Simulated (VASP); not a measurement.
# From one sheet to two: 1T-CdCl2 monolayer, part 5 of 9

What are the lattice, gap and band positions of 1T-CdCl2 monolayer, and what does a second sheet change?

VASP 6.6.1, plane waves and PAW; the level of theory is named at each step.

So far, gap on the k-mesh (eV): step 2 (relaxing the monolayer) 4.67; step 3 (a second relaxation) 4.66; step 5 (the slab in a field, field -0.1) 4.66.

## (7) With spin-orbit coupling

This step: r2SCAN with rVV10, spin-orbit coupling; plane waves and PAW (Cd, Cl) (VASP 6.6.1).

For heavy elements spin-orbit coupling shifts the highest filled levels.

Contents of INCAR:

```
SYSTEM = CdCl2
PREC = Normal
ENCUT = 360
EDIFF = 1E-06
NELM = 120
ISMEAR = 0
SIGMA = 0.03
LREAL = .FALSE.
ALGO = Normal
METAGGA = R2SCAN
LUSE_VDW = .TRUE.
IVDW_NL = 2
BPARAM = 11.95
CPARAM = 0.0093
LASPH = .TRUE.
LNONCOLLINEAR = .TRUE.
MAGMOM = 0 0 0 0 0 0 0 0 0
NBANDS = 38
GGA_COMPAT = .FALSE.
LSORBIT = .TRUE.
LWAVE = .FALSE.
LCHARG = .FALSE.
KPAR = 4
IDIPOL = 3
LDIPOL = .TRUE.
DIPOL = 0.5 0.5 0.5
```

Contents of POSCAR:

```
CdCl2
1.0
    3.8125376227      0.0000000000      0.0000000000
   -1.9062688113      3.3017544342      0.0000000000
    0.0000000000      0.0000000000     22.0000000000
Cd Cl
1 2
Direct
    0.0000000000      0.0000000000      0.5000000000
    0.3333333333      0.6666666667      0.4337046098
    0.6666666667      0.3333333333      0.5662953902
```

Contents of KPOINTS:

```
Automatic mesh
0
Gamma
9 9 1
0 0 0
```

Contents of KPOINTS_OPT:

```
Line mode
14
Line-mode
Reciprocal
  0.00000000   0.00000000   0.00000000 GAMMA
  0.50000000   0.00000000   0.00000000 M

  0.50000000   0.00000000   0.00000000 M
  0.33333333   0.33333333   0.00000000 K

  0.33333333   0.33333333   0.00000000 K
  0.00000000   0.00000000   0.00000000 GAMMA
```

PAW data sets: Cd and Cl (PBE family, release 64).

Run with:

```sh
$ mpirun -np 4 vasp_ncl
```

The program printed:

```text
[... set-up lines as in an earlier step ...]
 entering main loop
       N       E                     dE             d eps       ncg     rms          rms(c)
Total rVV10 correction in eV:      0.9019630    29.2352222
Total rVV10 correction in eV:      0.9019630    29.2352222
Total rVV10 correction in eV:      0.9019630    29.2352222
Total rVV10 correction in eV:      0.9019630    29.2352222
DAV:   1     0.169938401456E+03    0.16994E+03   -0.80290E+03   968   0.773E+02
DAV:   2    -0.151901431113E+02   -0.18513E+03   -0.17755E+03  1240   0.221E+02
DAV:   3    -0.419575661922E+02   -0.26767E+02   -0.26570E+02  1052   0.867E+01
DAV:   4    -0.425919500627E+02   -0.63438E+00   -0.63299E+00  1102   0.149E+01
DAV:   5    -0.426024101327E+02   -0.10460E-01   -0.10457E-01  1152   0.194E+00    0.791E+00
Total rVV10 correction in eV:      0.9099549    29.2386581
Total rVV10 correction in eV:      0.9099549    29.2386581
Total rVV10 correction in eV:      0.9099549    29.2386581
Total rVV10 correction in eV:      0.9099549    29.2386581
DAV:   6    -0.353028403545E+02    0.72996E+01   -0.39819E+00  1120   0.289E+01    0.934E+00
Total rVV10 correction in eV:      0.9104764    29.2398869
Total rVV10 correction in eV:      0.9104764    29.2398869
Total rVV10 correction in eV:      0.9104764    29.2398869
Total rVV10 correction in eV:      0.9104764    29.2398869
DAV:   7    -0.352984219671E+02    0.44184E-02   -0.31186E-01  1166   0.453E+00    0.875E+00
Total rVV10 correction in eV:      0.9133499    29.2409981
Total rVV10 correction in eV:      0.9133499    29.2409981
Total rVV10 correction in eV:      0.9133499    29.2409981
Total rVV10 correction in eV:      0.9133499    29.2409981
DAV:   8    -0.353312439390E+02   -0.32822E-01   -0.48373E-02  1142   0.302E+00    0.705E+00
Total rVV10 correction in eV:      0.9284688    29.2463808
Total rVV10 correction in eV:      0.9284688    29.2463808
Total rVV10 correction in eV:      0.9284688    29.2463808
Total rVV10 correction in eV:      0.9284688    29.2463808
DAV:   9    -0.353200953730E+02    0.11149E-01   -0.26911E-01  1100   0.574E+00    0.468E+00
Total rVV10 correction in eV:      0.9294380    29.2457666
Total rVV10 correction in eV:      0.9294380    29.2457666
Total rVV10 correction in eV:      0.9294380    29.2457666
Total rVV10 correction in eV:      0.9294380    29.2457666
DAV:  10    -0.353008331708E+02    0.19262E-01   -0.15099E-02  1214   0.137E+00    0.415E+00
Total rVV10 correction in eV:      0.9290728    29.2448876
Total rVV10 correction in eV:      0.9290728    29.2448876
Total rVV10 correction in eV:      0.9290728    29.2448876
Total rVV10 correction in eV:      0.9290728    29.2448876
DAV:  11    -0.352901844751E+02    0.10649E-01   -0.68053E-03  1054   0.845E-01    0.354E+00
Total rVV10 correction in eV:      0.9253895    29.2412475
Total rVV10 correction in eV:      0.9253895    29.2412475
Total rVV10 correction in eV:      0.9253895    29.2412475
Total rVV10 correction in eV:      0.9253895    29.2412475
DAV:  12    -0.352785864903E+02    0.11598E-01   -0.35858E-02  1066   0.239E+00    0.125E+00
Total rVV10 correction in eV:      0.9250901    29.2404726
Total rVV10 correction in eV:      0.9250901    29.2404726
Total rVV10 correction in eV:      0.9250901    29.2404726
Total rVV10 correction in eV:      0.9250901    29.2404726
DAV:  13    -0.352782536245E+02    0.33287E-03   -0.77979E-03  1136   0.704E-01    0.800E-01
Total rVV10 correction in eV:      0.9247627    29.2399550
Total rVV10 correction in eV:      0.9247627    29.2399550
Total rVV10 correction in eV:      0.9247627    29.2399550
Total rVV10 correction in eV:      0.9247627    29.2399550
DAV:  14    -0.352781265525E+02    0.12707E-03   -0.77516E-04  1026   0.281E-01    0.512E-01
Total rVV10 correction in eV:      0.9243924    29.2391106
Total rVV10 correction in eV:      0.9243924    29.2391106
Total rVV10 correction in eV:      0.9243924    29.2391106
Total rVV10 correction in eV:      0.9243924    29.2391106
DAV:  15    -0.352781262163E+02    0.33622E-06   -0.82138E-04  1074   0.286E-01    0.243E-01
Total rVV10 correction in eV:      0.9239691    29.2378703
Total rVV10 correction in eV:      0.9239691    29.2378703
Total rVV10 correction in eV:      0.9239691    29.2378703
Total rVV10 correction in eV:      0.9239691    29.2378703
DAV:  16    -0.352786136916E+02   -0.48748E-03   -0.87338E-04  1098   0.303E-01    0.208E-02
Total rVV10 correction in eV:      0.9238235    29.2373030
Total rVV10 correction in eV:      0.9238235    29.2373030
Total rVV10 correction in eV:      0.9238235    29.2373030
Total rVV10 correction in eV:      0.9238235    29.2373030
DAV:  17    -0.352788180459E+02   -0.20435E-03   -0.20044E-04  1114   0.130E-01    0.686E-02
Total rVV10 correction in eV:      0.9238006    29.2367978
Total rVV10 correction in eV:      0.9238006    29.2367978
Total rVV10 correction in eV:      0.9238006    29.2367978
Total rVV10 correction in eV:      0.9238006    29.2367978
DAV:  18    -0.352789285403E+02   -0.11049E-03   -0.13999E-04  1018   0.117E-01    0.762E-02
Total rVV10 correction in eV:      0.9238136    29.2361620
Total rVV10 correction in eV:      0.9238136    29.2361620
Total rVV10 correction in eV:      0.9238136    29.2361620
Total rVV10 correction in eV:      0.9238136    29.2361620
DAV:  19    -0.352790340767E+02   -0.10554E-03   -0.76967E-05  1078   0.807E-02    0.624E-02
Total rVV10 correction in eV:      0.9238534    29.2356815
Total rVV10 correction in eV:      0.9238534    29.2356815
Total rVV10 correction in eV:      0.9238534    29.2356815
Total rVV10 correction in eV:      0.9238534    29.2356815
DAV:  20    -0.352790958228E+02   -0.61746E-04   -0.84135E-05  1070   0.900E-02    0.348E-02
Total rVV10 correction in eV:      0.9238998    29.2353890
Total rVV10 correction in eV:      0.9238998    29.2353890
Total rVV10 correction in eV:      0.9238998    29.2353890
Total rVV10 correction in eV:      0.9238998    29.2353890
DAV:  21    -0.352791324977E+02   -0.36675E-04   -0.29052E-05  1030   0.523E-02    0.655E-03
Total rVV10 correction in eV:      0.9239377    29.2352420
Total rVV10 correction in eV:      0.9239377    29.2352420
Total rVV10 correction in eV:      0.9239377    29.2352420
Total rVV10 correction in eV:      0.9239377    29.2352420
DAV:  22    -0.352791473475E+02   -0.14850E-04   -0.28192E-05  1028   0.608E-02    0.145E-02
Total rVV10 correction in eV:      0.9239387    29.2352160
Total rVV10 correction in eV:      0.9239387    29.2352160
Total rVV10 correction in eV:      0.9239387    29.2352160
Total rVV10 correction in eV:      0.9239387    29.2352160
DAV:  23    -0.352791542408E+02   -0.68932E-05   -0.29643E-05  1040   0.540E-02    0.151E-02
Total rVV10 correction in eV:      0.9239358    29.2352035
Total rVV10 correction in eV:      0.9239358    29.2352035
Total rVV10 correction in eV:      0.9239358    29.2352035
Total rVV10 correction in eV:      0.9239358    29.2352035
DAV:  24    -0.352791581853E+02   -0.39445E-05   -0.38082E-05  1008   0.618E-02    0.121E-02
Total rVV10 correction in eV:      0.9239335    29.2351993
Total rVV10 correction in eV:      0.9239335    29.2351993
Total rVV10 correction in eV:      0.9239335    29.2351993
Total rVV10 correction in eV:      0.9239335    29.2351993
DAV:  25    -0.352791668241E+02   -0.86389E-05   -0.30034E-05   972   0.527E-02    0.103E-02
Total rVV10 correction in eV:      0.9239302    29.2351974
Total rVV10 correction in eV:      0.9239302    29.2351974
Total rVV10 correction in eV:      0.9239302    29.2351974
Total rVV10 correction in eV:      0.9239302    29.2351974
DAV:  26    -0.352791653254E+02    0.14987E-05   -0.27446E-05   966   0.409E-02    0.800E-03
Total rVV10 correction in eV:      0.9239294    29.2351958
Total rVV10 correction in eV:      0.9239294    29.2351958
Total rVV10 correction in eV:      0.9239294    29.2351958
Total rVV10 correction in eV:      0.9239294    29.2351958
DAV:  27    -0.352791664189E+02   -0.10934E-05   -0.12309E-05   948   0.348E-02    0.706E-03
Total rVV10 correction in eV:      0.9239272    29.2351906
Total rVV10 correction in eV:      0.9239272    29.2351906
Total rVV10 correction in eV:      0.9239272    29.2351906
Total rVV10 correction in eV:      0.9239272    29.2351906
DAV:  28    -0.352791675291E+02   -0.11102E-05   -0.24240E-05   948   0.472E-02    0.541E-03
Total rVV10 correction in eV:      0.9239225    29.2351867
Total rVV10 correction in eV:      0.9239225    29.2351867
Total rVV10 correction in eV:      0.9239225    29.2351867
Total rVV10 correction in eV:      0.9239225    29.2351867
DAV:  29    -0.352791616773E+02    0.58518E-05   -0.16326E-05   936   0.422E-02    0.256E-03
Total rVV10 correction in eV:      0.9239220    29.2351859
Total rVV10 correction in eV:      0.9239220    29.2351859
Total rVV10 correction in eV:      0.9239220    29.2351859
Total rVV10 correction in eV:      0.9239220    29.2351859
DAV:  30    -0.352791666311E+02   -0.49538E-05   -0.15928E-05   936   0.360E-02    0.188E-03
Total rVV10 correction in eV:      0.9239212    29.2351861
Total rVV10 correction in eV:      0.9239212    29.2351861
Total rVV10 correction in eV:      0.9239212    29.2351861
Total rVV10 correction in eV:      0.9239212    29.2351861
DAV:  31    -0.352791688038E+02   -0.21727E-05   -0.79270E-06   936   0.247E-02    0.148E-03
Total rVV10 correction in eV:      0.9239206    29.2351854
Total rVV10 correction in eV:      0.9239206    29.2351854
Total rVV10 correction in eV:      0.9239206    29.2351854
Total rVV10 correction in eV:      0.9239206    29.2351854
DAV:  32    -0.352791685452E+02    0.25858E-06   -0.11052E-05   936   0.292E-02    0.124E-03
Total rVV10 correction in eV:      0.9239200    29.2351848
Total rVV10 correction in eV:      0.9239200    29.2351848
Total rVV10 correction in eV:      0.9239200    29.2351848
Total rVV10 correction in eV:      0.9239200    29.2351848
DAV:  33    -0.352791676941E+02    0.85112E-06   -0.12729E-05   936   0.293E-02    0.104E-03
Total rVV10 correction in eV:      0.9239196    29.2351838
Total rVV10 correction in eV:      0.9239196    29.2351838
Total rVV10 correction in eV:      0.9239196    29.2351838
Total rVV10 correction in eV:      0.9239196    29.2351838
DAV:  34    -0.352791686516E+02   -0.95745E-06   -0.59895E-06   928   0.227E-02
Total rVV10 correction in eV:      0.9239190    29.2351803
Total rVV10 correction in eV:      0.9239190    29.2351803
Total rVV10 correction in eV:      0.9239190    29.2351803
Total rVV10 correction in eV:      0.9239190    29.2351803
Total rVV10 correction in eV:      0.9239194    29.2351835
Total rVV10 correction in eV:      0.9239194    29.2351835
Total rVV10 correction in eV:      0.9239194    29.2351835
Total rVV10 correction in eV:      0.9239194    29.2351835
   1 F= -.35279169E+02 E0= -.35279169E+02  d E =-.193622E-23  mag=     0.0000     0.0000     0.0000
 Start KPOINTS_OPT (optional k-point list driver)
k-point batch [1-12\42]
       N       E                     dE             ncg
DAV:   1    -0.113520538635E+04   -0.39473E+04     1000
DAV:   2    -0.323336236593E+04   -0.20982E+04     1274
DAV:   3    -0.353286428975E+04   -0.29950E+03     1060
DAV:   4    -0.353914884534E+04   -0.62846E+01     1060
DAV:   5    -0.353928206864E+04   -0.13322E+00     1160
DAV:   6    -0.353928633690E+04   -0.42683E-02     1120
DAV:   7    -0.353928652110E+04   -0.18420E-03     1198
DAV:   8    -0.353928652868E+04   -0.75795E-05     1112
DAV:   9    -0.353928652899E+04   -0.31896E-06      838
[...]
k-point batch [37-42\42]
       N       E                     dE             ncg
DAV:   1     0.264410201403E+04   -0.89135E+03      480
DAV:   2     0.158125241180E+04   -0.10628E+04      616
DAV:   3     0.141383320621E+04   -0.16742E+03      516
DAV:   4     0.141030645975E+04   -0.35267E+01      522
DAV:   5     0.141023030626E+04   -0.76153E-01      580
DAV:   6     0.141022795543E+04   -0.23508E-02      570
DAV:   7     0.141022785140E+04   -0.10403E-03      596
DAV:   8     0.141022784761E+04   -0.37896E-05      546
DAV:   9     0.141022784745E+04   -0.16120E-06      388
```

The job ended after 7.9 min (4 MPI ranks of Intel Xeon 6975P-C (Granite Rapids), shared host; peak memory 2.6 GiB; 32 min of CPU time).

Parts of OUTCAR (step 7):

```text
   k-points           NKPTS =     12   k-points in BZ     NKDIM =     12   number of bands    NBANDS=     38

   NELECT =      26.0000    total number of electrons

 dipolmoment           0.000000      0.000000     -0.000000 electrons x Angstroem

 E-fermi :  -6.0681

 k-point     1 :       0.0000    0.0000    0.0000
  band No.  band energies     occupation
    ...
     22      -6.8131      1.00000
     23      -6.3186      1.00000
     24      -6.3186      1.00000
     25      -6.2719      1.00000
     26      -6.2718      1.00000
     27      -1.6377      0.00000
     28      -1.6377      0.00000
     29       0.6491      0.00000
     30       0.6491      0.00000
     31       2.0772      0.00000
    ...

  Total       -0.0032919     -0.0032919     -0.1631260     -0.0000000      0.0000000      0.0000000
  in kB       -0.0190445     -0.0190445     -0.9437395     -0.0000000      0.0000000      0.0000000
  external PRESSURE =      -0.3272762 kB  Pullay stress =       0.0000000 kB

 POSITION                                       TOTAL-FORCE (eV/Angst)
 -----------------------------------------------------------------------------------
      0.00000      0.00000     11.00000        -0.000000      0.000000      0.000000
     -0.00000      2.20117      9.54150         0.000000      0.000000      0.000153
      1.90627      1.10058     12.45850        -0.000000      0.000000     -0.000153
 -----------------------------------------------------------------------------------
    total drift:                               -0.000000     -0.000000      0.000000

  FREE ENERGIE OF THE ION-ELECTRON SYSTEM (eV)
  ---------------------------------------------------
  free  energy   TOTEN  =       -35.2791686516 eV

  energy  without entropy=      -35.2791686516  energy(sigma->0) =      -35.27916865

 vacuum level on the upper side and lower side of the slab         2.095         2.095

 Spin-Orbit-Coupling matrix elements
 Ion:    1  E_soc:     -0.0481232
 Ion:    2  E_soc:     -0.0031320
 Ion:    3  E_soc:     -0.0031320

[... 7 parts as in an earlier step ...]

[... 8 further parts left out ...]
```

Numbers from this step:

* electronic cycles: 34
* free energy (TOTEN): -35.28 eV
* Fermi energy: -6.068 eV
* least gap on mesh and path: 4.634 eV
* least direct gap on mesh and path: 4.634 eV
* dipole moment: 0, 0, 0 e·Å

On-site spin-orbit energy by atom:

| atom | on-site spin-orbit energy (eV) |
| --- | --- |
| Cd1 | -0.0481 |
| Cl2 | -0.0031 |
| Cl3 | -0.0031 |

The electronic bands at the labelled points (eV, zero at the valence-band top; v1 is the highest filled band, c1 the lowest empty one):

| point | v4 | v3 | v2 | v1 | c1 | c2 | c3 | c4 |
| --- | --- | --- | --- | --- | --- | --- | --- | --- |
| Γ | -0.05 | -0.05 | 0.00 | 0.00 | 4.63 | 4.63 | 6.92 | 6.92 |
| 0.54 of the way | -0.45 | -0.45 | -0.08 | -0.08 | 5.64 | 5.64 | 7.87 | 7.87 |
| M | -0.25 | -0.25 | -0.11 | -0.11 | 5.44 | 5.44 | 7.70 | 7.70 |
| 0.54 of the way | -0.38 | -0.38 | -0.25 | -0.25 | 5.80 | 5.80 | 8.44 | 8.44 |
| K | -0.38 | -0.38 | -0.35 | -0.35 | 6.01 | 6.01 | 9.13 | 9.13 |
| 0.54 of the way | -0.34 | -0.34 | -0.31 | -0.31 | 5.72 | 5.72 | 8.48 | 8.48 |
| Γ | -0.05 | -0.05 | 0.00 | 0.00 | 4.63 | 4.63 | 6.92 | 6.92 |

The path shows a direct gap of 4.63 eV (valence top at Γ, conduction bottom at Γ).

[end of part 5 of 9]

[Lines on the potential files, build, host, timing and source positions are cut from VASP's logs without a mark.]

[Logs are printed without paths, hosts, clocks, repeated set-up lines and the standing remarks that a program may print on its own settings, such as how far it seeks lower states.]

[Hosts, paths, dates, database ids (printed as entryN), source tags and the programs' standing remarks are cut or masked in the printed files.]

[Runs that stopped without an error message from VASP are left out.]

[In band tables of VASP the shares of atoms and orbitals are scaled to a sum of 1 inside the atoms' spheres.]
